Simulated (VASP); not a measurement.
Level of theory: LDA (Ceperley-Alder, Perdew-Zunger), VASP's LDA PAW potentials (set 64) (plane waves; VASP). Each cell was relaxed at this level, without spin-orbit coupling.

### Question
Which of these comes out without a gap?
A. BeSe, F-43m (216)
B. PbI2, P-3m1 (164)
C. SrTe, Fm-3m (225)
D. Al, Fm-3m (225)

### Answer
D, Al, Fm-3m (225). The others have gaps of 2.40 eV (BeSe, F-43m (216)), 1.41 eV (SrTe, Fm-3m (225)), 1.91 eV (PbI2, P-3m1 (164)).
